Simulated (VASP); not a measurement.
All values below come from PBE GGA, VASP's PBE PAW potentials (set 64) (plane waves; VASP).

A VASP calculation is set up with these files.

File KPOINTS:
```
Automatic mesh
0
Gamma
3 3 3
0 0 0
```

POSCAR:
```
SiSe2
9.665450
 -0.3533514735   0.5000000000   0.3106914836
  0.3533514735  -0.5000000000   0.3106914836
  0.3533514735   0.5000000000  -0.3106914836
Si Se
2 4
Cartesian
 -0.0000000000   0.0000000000   0.4660372254
  0.0000000000   0.0000000000   0.1553457418
  0.1337576668  -0.1263600000   0.3106914836
  0.2195938068   0.6263600000   0.0000000000
  0.1337576668   0.1263600000  -0.0000000000
  0.2195938068   0.3736400000   0.3106914836
```

INCAR:
```
SYSTEM = SiSe2
PREC = Accurate; ENCUT = 300; LREAL = .FALSE.
LASPH = .TRUE.
EDIFF = 1E-6; NELM = 100; ALGO = Normal
LMAXMIX = 4
ISMEAR = -1; SIGMA = 0.05
GGA = PE
ISIF = 2
LWAVE = .FALSE.; LCHARG = .FALSE.
```

POTCAR, in this order: Si Se (PBE.64 set). Program: vasp_std.

Output

File OUTCAR:
```
 ion  position               nearest neighbor table
   1  0.750  0.750  0.000-   4 2.33   5 2.33   3 2.33   6 2.33   2 3.00   2 3.00
   2  0.250  0.250  0.000-   3 2.33   6 2.33   5 2.33   4 2.33   1 3.00   1 3.00
   3  0.374  0.689  0.063-   2 2.33   1 2.33
   4  0.626  0.311  0.937-   1 2.33   2 2.33
   5  0.126  0.189  0.316-   1 2.33   2 2.33
   6  0.874  0.811  0.684-   2 2.33   1 2.33
  LATTYP: Found a body centered orthorhombic cell.
 ALAT       =     6.0059460000
 B/A-ratio  =     1.1373065958
 C/A-ratio  =     1.6093135037
 Subroutine PRICEL returns:
 Original cell was already a primitive cell.
 Subroutine GETGRP returns: Found  8 space group operations
The static configuration has the point symmetry C_2h.
 The point group associated with its full space group is D_2h.
The dynamic configuration has the point symmetry C_2h.
 Subroutine INISYM returns: Found  8 space group operations
 Subroutine IBZKPT returns following result:
 Found      8 irreducible k-points:

 Following reciprocal coordinates:
            Coordinates               Weight
  0.000000  0.000000  0.000000      1.000000
  0.333333  0.000000 -0.000000      4.000000
  0.000000  0.333333  0.000000      4.000000
  0.333333  0.333333  0.000000      8.000000
 -0.333333  0.333333  0.000000      4.000000
 -0.333333  0.333333  0.333333      2.000000
  0.333333 -0.333333  0.333333      2.000000
 -0.333333 -0.333333  0.333333      2.000000
   k-points           NKPTS =      8   k-points in BZ     NKDIM =      8   number of bands    NBANDS=     20
   number of dos      NEDOS =    301   number of ions     NIONS =      6
   total plane-waves  NPLWV =  64000
   dimension x,y,z NGX =    40 NGY =   40 NGZ =   40
   dimension x,y,z NGXF=    80 NGYF=   80 NGZF=   80
   ions per type =               2   4
   PREC   = accura    normal or accurate (medium, high low for compatibility)
   ISTART =      0    job   : 0-new  1-cont  2-samecut
   ICHARG =      2    charge: 1-file 2-atom 10-const
   ISPIN  =      1    spin polarized calculation?
   LNONCOLLINEAR =      F non collinear calculations
   LSORBIT =      F    spin-orbit coupling
   INIWAV =      1    electr: 0-lowe 1-rand  2-diag
   ENCUT  =  300.0 eV  22.05 Ry    4.70 a.u.   9.37  9.37  9.37*2*pi/ulx,y,z
   NELM   =    100;   NELMIN=  2; NELMDL= -5     # of ELM steps
   EDIFF  = 0.1E-05   stopping-criterion for ELM
   LREAL  =      F    real-space projection
   NLSPLINE    = F    spline interpolate recip. space projectors
   LMAXMIX     =    4 max onsite mixed and CHGCAR
   VOSKOWN=      0    Vosko Wilk Nusair interpolation
   EDIFFG = 0.1E-04   stopping-criterion for IOM
   NSW    =      0    number of steps for IOM
   NBLOCK =      1;   KBLOCK =      1    inner block; outer block
   IBRION =     -1    ionic relax: 0-MD 1-quasi-New 2-CG
   NFREE  =      0    steps in history (QN), initial steepest desc. (CG)
   ISIF   =      2    stress and relaxation
   ISYM   =      2    0-nonsym 1-usesym 2-fastsym
   TEIN   =    0.0    initial temperature
   TEBEG  =    0.0;   TEEND  =   0.0 temperature during run
   SMASS  =  -3.00    Nose mass-parameter (am)
   PSTRESS=    0.0 pullay stress
   NELECT =      32.0000    total number of electrons
   EFERMI =   0.00;   METHOD = LEGACY
   ISMEAR =    -1;   SIGMA  =   0.05  broadening in eV -4-tet -1-fermi 0-gaus
   IALGO  =     38    algorithm
   LDIAG  =      T    sub-space diagonalisation (order eigenvalues)
   IMIX   =      4    mixing-type and parameters
     AMIX     =   0.40;   BMIX     =  1.00
     AMIX_MAG =   1.60;   BMIX_MAG =  1.00
     AMIN     =   0.10
   GGA     = PE    functional components
   VOSKOWN =     0    Vosko Wilk Nusair interpolation
   LHFCALC =     F    Hartree Fock is set to
   LHFONE  =     F    Hartree Fock one center treatment
...
```

**OSZICAR**
```
       N       E                     dE             d eps       ncg     rms          rms(c)
DAV:   1     0.129958110180E+03    0.12996E+03   -0.90051E+03   320   0.831E+02
DAV:   2    -0.171362910221E+02   -0.14709E+03   -0.14226E+03   460   0.171E+02
DAV:   3    -0.277505234474E+02   -0.10614E+02   -0.10525E+02   380   0.538E+01
DAV:   4    -0.279749936926E+02   -0.22447E+00   -0.22394E+00   416   0.852E+00
DAV:   5    -0.279790191262E+02   -0.40254E-02   -0.40242E-02   396   0.112E+00    0.912E+00
DAV:   6    -0.276115585317E+02    0.36746E+00   -0.48931E-01   372   0.318E+00    0.535E+00
DAV:   7    -0.275248271457E+02    0.86731E-01   -0.40441E-01   364   0.304E+00    0.868E-01
DAV:   8    -0.275265343456E+02   -0.17072E-02   -0.29121E-02   384   0.928E-01    0.378E-01
DAV:   9    -0.275272881510E+02   -0.75381E-03   -0.20260E-03   376   0.270E-01    0.139E-01
DAV:  10    -0.275274188033E+02   -0.13065E-03   -0.32332E-04   392   0.970E-02    0.539E-02
DAV:  11    -0.275275020407E+02   -0.83237E-04   -0.11721E-04   360   0.674E-02    0.204E-02
DAV:  12    -0.275275073577E+02   -0.53171E-05   -0.80148E-06   384   0.161E-02    0.115E-02
DAV:  13    -0.275275078008E+02   -0.44305E-06   -0.15281E-06   248   0.683E-03
   1 F= -.27527508E+02 E0= -.27527508E+02  d E =-.492962E-09
```

File OUTCAR:
```
------------------------ aborting loop because EDIFF is reached ----------------------------------------
  FORCE on cell =-STRESS in cart. coord.  units (eV):
  Direction    XX          YY          ZZ          XY          YZ          ZX
  --------------------------------------------------------------------------------------
  Total       -1.3041975     -0.9233923     -2.1096238     -0.0000000      0.0000000      0.0000000
  in kB      -10.5395356     -7.4621566    -17.0483800     -0.0000000      0.0000000      0.0000000
  external PRESSURE =     -11.6833574 kB  Pullay stress =       0.0000000 kB
  volume of cell :      198.26
      direct lattice vectors                 reciprocal lattice vectors
    -3.415301000  4.832725000  3.002973000     0.000000000  0.103461298  0.166501664
     3.415301000 -4.832725000  3.002973000     0.146399981  0.000000000  0.166501664
     3.415301000  4.832725000 -3.002973000     0.146399981  0.103461298  0.000000000
  FREE ENERGIE OF THE ION-ELECTRON SYSTEM (eV)
  ---------------------------------------------------
  free  energy   TOTEN  =       -27.5275078008 eV

  energy  without entropy=      -27.5275078003  energy(sigma->0) =      -27.52750780
```
(Selected blocks of OUTCAR.)

The structure comes from a computed database's SiSe2 entry; how it stands against other phases isn't given here. The cell was not relaxed at this level. The k-mesh is coarse (spacing up to 0.46 per Å, 2π included), so the numbers may not be converged in it. The run is one of a series of settings (AEXX removed, HFRCUT removed, ISYM removed, LHFCALC removed, PRECFOCK removed against the base run), some of them coarse on purpose.
